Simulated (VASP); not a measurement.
Level of theory: PBEsol GGA, VASP's PBE PAW potentials (set 64) (plane waves; VASP).

A VASP calculation is set up with these files.

**POSCAR**
```
MnSi
1.0
  4.3560688392   0.0000000000   0.0000000000
  0.0000000000   4.3560688392   0.0000000000
  0.0000000000   0.0000000000   4.3560688392
Mn Si
4 4
direct
  0.8606422062   0.6393577938   0.3606422062
  0.3606422062   0.8606422062   0.6393577938
  0.1393577938   0.1393577938   0.1393577938
  0.6393577938   0.3606422062   0.8606422062
  0.1538972352   0.3461027648   0.6538972352
  0.6538972352   0.1538972352   0.3461027648
  0.8461027648   0.8461027648   0.8461027648
  0.3461027648   0.6538972352   0.1538972352
```

**KPOINTS**
```
Automatic mesh
0
gamma
7 7 7
0 0 0
```

**INCAR**
```
! general
SYSTEM  = MnSi
PREC    = Accurate
ENCUT   = 500   ! plane-wave cut-off (eV)
LREAL   = .False.   ! projection in real space or not
LASPH   = .True.

! electronic loop
EDIFF   = 1E-6
NELM    = 100
ALGO    = Normal   ! blocked Davidson
LMAXMIX = 4   ! l cut-off of mixed one-centre charges

! smearing
ISMEAR  = 1
SIGMA   = 0.1   ! width (eV)

! functional
GGA     = PS

! spin
ISPIN   = 2   ! spin-polarised
MAGMOM  = 4*0.9 4*-0.0

! ions
IBRION  = 2   ! conjugate gradients
NSW     = 40   ! most ionic steps
ISIF    = 3   ! ions, shape and volume
EDIFFG  = -0.02   ! ionic stop
PSTRESS = 300   ! kbar

! output
LWAVE   = .False.
LCHARG  = .False.
LORBIT  = 10
```

POTCAR, in this order: Mn_pv Si (PBE.64 set). Program: vasp_std.

The run wrote:

**OSZICAR**
```
       N       E                     dE             d eps       ncg     rms          rms(c)
DAV:   1     0.805896505152E+03    0.80590E+03   -0.35334E+04  4032   0.191E+03
DAV:   2    -0.629593587197E+01   -0.81219E+03   -0.78875E+03  4032   0.568E+02
DAV:   3    -0.733473188524E+02   -0.67051E+02   -0.64731E+02  4624   0.167E+02
DAV:   4    -0.753806018026E+02   -0.20333E+01   -0.20093E+01  4836   0.291E+01
DAV:   5    -0.754205780080E+02   -0.39976E-01   -0.39911E-01  4768   0.443E+00    0.418E+01
DAV:   6    -0.742924194813E+02    0.11282E+01   -0.19816E+02  4872   0.100E+02    0.262E+01
DAV:   7    -0.660991846952E+02    0.81932E+01   -0.69564E+01  4296   0.606E+01    0.997E+00
DAV:   8    -0.659506179819E+02    0.14857E+00   -0.30397E+00  4276   0.963E+00    0.261E+00
DAV:   9    -0.658983765219E+02    0.52241E-01   -0.24609E-01  4944   0.332E+00    0.105E+00
DAV:  10    -0.658952331778E+02    0.31433E-02   -0.79010E-03  4488   0.680E-01    0.581E-01
DAV:  11    -0.658940512970E+02    0.11819E-02   -0.38823E-03  4750   0.331E-01    0.164E-01
DAV:  12    -0.658942755460E+02   -0.22425E-03   -0.56704E-04  5304   0.145E-01    0.119E-01
DAV:  13    -0.658944262148E+02   -0.15067E-03   -0.27048E-04  5026   0.998E-02    0.813E-02
DAV:  14    -0.658945721685E+02   -0.14595E-03   -0.44675E-04  5146   0.127E-01    0.527E-02
DAV:  15    -0.658946695140E+02   -0.97345E-04   -0.58742E-04  5066   0.146E-01    0.332E-02
DAV:  16    -0.658946943514E+02   -0.24837E-04   -0.12340E-04  5256   0.626E-02    0.203E-02
DAV:  17    -0.658947024412E+02   -0.80898E-05   -0.93305E-05  4870   0.574E-02    0.112E-02
DAV:  18    -0.658947040107E+02   -0.15695E-05   -0.36266E-06  3772   0.152E-02    0.330E-03
DAV:  19    -0.658947041492E+02   -0.13849E-06   -0.44088E-07  2170   0.544E-03
   1 F= -.50417416E+02 E0= -.50416488E+02  d E =-.504174E+02  mag=     2.5727
       N       E                     dE             d eps       ncg     rms          rms(c)
DAV:   1    -0.765553588117E+02   -0.10661E+02   -0.19365E+02  4104   0.133E+02    0.408E+01
DAV:   2    -0.710583525255E+02    0.54970E+01   -0.19223E+02  4232   0.108E+02    0.258E+01
DAV:   3    -0.644566672667E+02    0.66017E+01   -0.49858E+01  4164   0.555E+01    0.626E+00
DAV:   4    -0.642763632543E+02    0.18030E+00   -0.20360E+00  4162   0.863E+00    0.340E+00
DAV:   5    -0.642054249643E+02    0.70938E-01   -0.16859E-01  4582   0.308E+00    0.219E+00
DAV:   6    -0.641845971539E+02    0.20828E-01   -0.32462E-02  4762   0.113E+00    0.757E-01
DAV:   7    -0.641840436779E+02    0.55348E-03   -0.32738E-03  4604   0.339E-01    0.207E-01
DAV:   8    -0.641840050041E+02    0.38674E-04   -0.64750E-04  4456   0.203E-01    0.387E-02
DAV:   9    -0.641840094669E+02   -0.44628E-05   -0.31362E-05  4652   0.455E-02    0.219E-02
DAV:  10    -0.641840093453E+02    0.12166E-06   -0.17214E-06  2640   0.121E-02
   2 F= -.50108524E+02 E0= -.50107935E+02  d E =0.308892E+00  mag=     1.4748
       N       E                     dE             d eps       ncg     rms          rms(c)
DAV:   1    -0.722775635057E+02   -0.80936E+01   -0.97160E+01  4118   0.100E+02    0.259E+01
DAV:   2    -0.728160451294E+02   -0.53848E+00   -0.15910E+02  4610   0.914E+01    0.245E+01
DAV:   3    -0.656018324798E+02    0.72142E+01   -0.36206E+01  4492   0.438E+01    0.371E+00
DAV:   4    -0.655699306591E+02    0.31902E-01   -0.15921E+00  4762   0.648E+00    0.310E+00
DAV:   5    -0.655309546786E+02    0.38976E-01   -0.14620E-01  4370   0.281E+00    0.878E-01
DAV:   6    -0.655254539326E+02    0.55007E-02   -0.13960E-02  4620   0.846E-01    0.358E-01
DAV:   7    -0.655247787598E+02    0.67517E-03   -0.72133E-03  5178   0.549E-01    0.157E-01
DAV:   8    -0.655248087445E+02   -0.29985E-04   -0.46412E-04  4824   0.156E-01    0.379E-02
DAV:   9    -0.655248053682E+02    0.33763E-05   -0.56573E-05  4542   0.634E-02    0.115E-02
DAV:  10    -0.655248062027E+02   -0.83447E-06   -0.29723E-06  3434   0.119E-02
   3 F= -.50499164E+02 E0= -.50500232E+02  d E =-.817481E-01  mag=     2.0396
       N       E                     dE             d eps       ncg     rms          rms(c)
DAV:   1    -0.655158266914E+02    0.89787E-02   -0.95004E-03  4108   0.956E-01    0.259E-01
DAV:   2    -0.655157441874E+02    0.82504E-04   -0.11999E-02  4406   0.825E-01    0.214E-01
DAV:   3    -0.655152132996E+02    0.53089E-03   -0.29222E-03  4408   0.418E-01    0.300E-02
DAV:   4    -0.655152099996E+02    0.33000E-05   -0.12531E-04  4336   0.486E-02    0.228E-02
DAV:   5    -0.655152066042E+02    0.33954E-05   -0.10038E-05  4086   0.261E-02    0.788E-03
DAV:   6    -0.655152063755E+02    0.22869E-06   -0.65552E-07  2128   0.501E-03
   4 F= -.50499245E+02 E0= -.50500326E+02  d E =-.818295E-01  mag=     2.0360
       N       E                     dE             d eps       ncg     rms          rms(c)
DAV:   1    -0.654950721033E+02    0.20135E-01   -0.56856E-02  4088   0.234E+00    0.640E-01
DAV:   2    -0.654945286538E+02    0.54345E-03   -0.73432E-02  4380   0.204E+00    0.532E-01
DAV:   3    -0.654913016961E+02    0.32270E-02   -0.17844E-02  4382   0.103E+00    0.730E-02
DAV:   4    -0.654912840526E+02    0.17644E-04   -0.76044E-04  4330   0.120E-01    0.556E-02
DAV:   5    -0.654912632503E+02    0.20802E-04   -0.60098E-05  4498   0.639E-02    0.196E-02
DAV:   6    -0.654912617328E+02    0.15175E-05   -0.42906E-06  3854   0.113E-02    0.145E-02
DAV:   7    -0.654912609894E+02    0.74339E-06   -0.28640E-06  2942   0.835E-03
   5 F= -.50499124E+02 E0= -.50500228E+02  d E =-.817084E-01  mag=     2.0272
       N       E                     dE             d eps       ncg     rms          rms(c)
DAV:   1    -0.655075383118E+02   -0.16277E-01   -0.21717E-02  4088   0.145E+00    0.394E-01
DAV:   2    -0.655073276001E+02    0.21071E-03   -0.28071E-02  4390   0.126E+00    0.329E-01
DAV:   3    -0.655060972158E+02    0.12304E-02   -0.68077E-03  4390   0.638E-01    0.445E-02
DAV:   4    -0.655060919291E+02    0.52867E-05   -0.29281E-04  4372   0.749E-02    0.348E-02
DAV:   5    -0.655060831539E+02    0.87751E-05   -0.23973E-05  4460   0.402E-02    0.119E-02
DAV:   6    -0.655060823080E+02    0.84594E-06   -0.15303E-06  2316   0.734E-03
   6 F= -.50499253E+02 E0= -.50500342E+02  d E =-.818373E-01  mag=     2.0325
       N       E                     dE             d eps       ncg     rms          rms(c)
DAV:   1    -0.654863549807E+02    0.19728E-01   -0.66461E-01  5280   0.187E+01    0.325E-01
DAV:   2    -0.654991103501E+02   -0.12755E-01   -0.13055E-01  4044   0.251E+00    0.169E-01
DAV:   3    -0.654993218761E+02   -0.21153E-03   -0.34082E-03  5170   0.464E-01    0.108E-01
DAV:   4    -0.654992695767E+02    0.52299E-04   -0.22553E-04  5348   0.132E-01    0.669E-02
DAV:   5    -0.654992435568E+02    0.26020E-04   -0.65851E-05  5244   0.103E-01    0.194E-02
DAV:   6    -0.654992430906E+02    0.46611E-06   -0.18252E-05  4742   0.354E-02    0.923E-03
DAV:   7    -0.654992431391E+02   -0.48442E-07   -0.73316E-07  2198   0.964E-03
   7 F= -.50500672E+02 E0= -.50501770E+02  d E =-.141860E-02  mag=     2.0241
```

**OUTCAR**
```
------------------------ aborting loop because EDIFF is reached ----------------------------------------
  FORCE on cell =-STRESS in cart. coord.  units (eV):
  Direction    XX          YY          ZZ          XY          YZ          ZX
  --------------------------------------------------------------------------------------
  Total       15.0566950     15.0566950     15.0566950      0.0000000      0.0000000      0.0000000
  in kB      301.1625802    301.1625802    301.1625802      0.0000000      0.0000000      0.0000000
  external PRESSURE =       1.1625802 kB  Pullay stress =     300.0000000 kB
  volume of cell :       80.10
      direct lattice vectors                 reciprocal lattice vectors
     4.310686198  0.000000000  0.000000000     0.231981628  0.000000000 -0.000000000
    -0.000000000  4.310686198  0.000000000    -0.000000000  0.231981628  0.000000000
     0.000000000 -0.000000000  4.310686198    -0.000000000 -0.000000000  0.231981628
 POSITION                                       TOTAL-FORCE (eV/Angst)
 -----------------------------------------------------------------------------------
      3.70715      2.75888      1.55180        -0.001396      0.001396     -0.001396
      1.55180      3.70715      2.75888        -0.001396     -0.001396      0.001396
      0.60354      0.60354      0.60354         0.001396      0.001396      0.001396
      2.75888      1.55180      3.70715         0.001396     -0.001396     -0.001396
      0.66212      1.49322      2.81746        -0.007311      0.007311     -0.007311
      2.81746      0.66212      1.49322        -0.007311     -0.007311      0.007311
      3.64857      3.64857      3.64857         0.007311      0.007311      0.007311
      1.49322      2.81746      0.66212         0.007311     -0.007311     -0.007311
 -----------------------------------------------------------------------------------
    total drift:                               -0.000001     -0.000002      0.000000
  FREE ENERGIE OF THE ION-ELECTRON SYSTEM (eV)
  ---------------------------------------------------
  free  energy   TOTEN  =       -65.4992431391 eV

  energy  without entropy=      -65.5025378758  energy(sigma->0) =      -65.50034138
  enthalpy is  TOTEN    =       -50.5006715934 eV   P V=       14.9985715457

 total charge

# of ion       s       p       d       tot
------------------------------------------
    1        0.389   6.493   5.467  12.350
    2        0.389   6.493   5.467  12.350
    3        0.389   6.493   5.467  12.350
    4        0.389   6.493   5.467  12.350
    5        0.751   1.002   0.000   1.753
    6        0.751   1.002   0.000   1.753
    7        0.751   1.002   0.000   1.753
    8        0.751   1.002   0.000   1.753
--------------------------------------------------
tot          4.562  29.979  21.869  56.410

 magnetization (x)

# of ion       s       p       d       tot
------------------------------------------
    1       -0.000   0.003   0.522   0.525
    2       -0.000   0.003   0.522   0.525
    3       -0.000   0.003   0.522   0.525
    4       -0.000   0.003   0.522   0.525
    5       -0.006  -0.015   0.000  -0.020
    6       -0.006  -0.015   0.000  -0.020
    7       -0.006  -0.015   0.000  -0.020
    8       -0.006  -0.015   0.000  -0.020
--------------------------------------------------
tot         -0.023  -0.047   2.087   2.018

 reached required accuracy - stopping structural energy minimisation
```
(Selected blocks of OUTCAR.)

CONTCAR:
```
MnSi
   1.00000000000000
     4.3106861975128954    0.0000000000000000    0.0000000000000000
    -0.0000000000000000    4.3106861975128954    0.0000000000000000
     0.0000000000000000   -0.0000000000000000    4.3106861975128954
  Mn              Si
     4     4
Direct
     0.8599898473117850    0.6400101526882150    0.3599898473117849
     0.3599898473117849    0.8599898473117850    0.6400101526882150
     0.1400101526882151    0.1400101526882151    0.1400101526882151
     0.6400101526882150    0.3599898473117849    0.8599898473117850
     0.1535995008751597    0.3464004991248402    0.6535995008751597
     0.6535995008751597    0.1535995008751597    0.3464004991248402
     0.8464004991248403    0.8464004991248403    0.8464004991248403
     0.3464004991248402    0.6535995008751597    0.1535995008751597
```

Energy and stress use the plane-wave basis of the starting cell. The moments were started parallel, and other spin orders were not tried in this run.

The compound is MnSi in the B20 structure. This run relaxes it under an external pressure of 30 GPa. Symmetry was kept, so distortions that lower it aren't found.
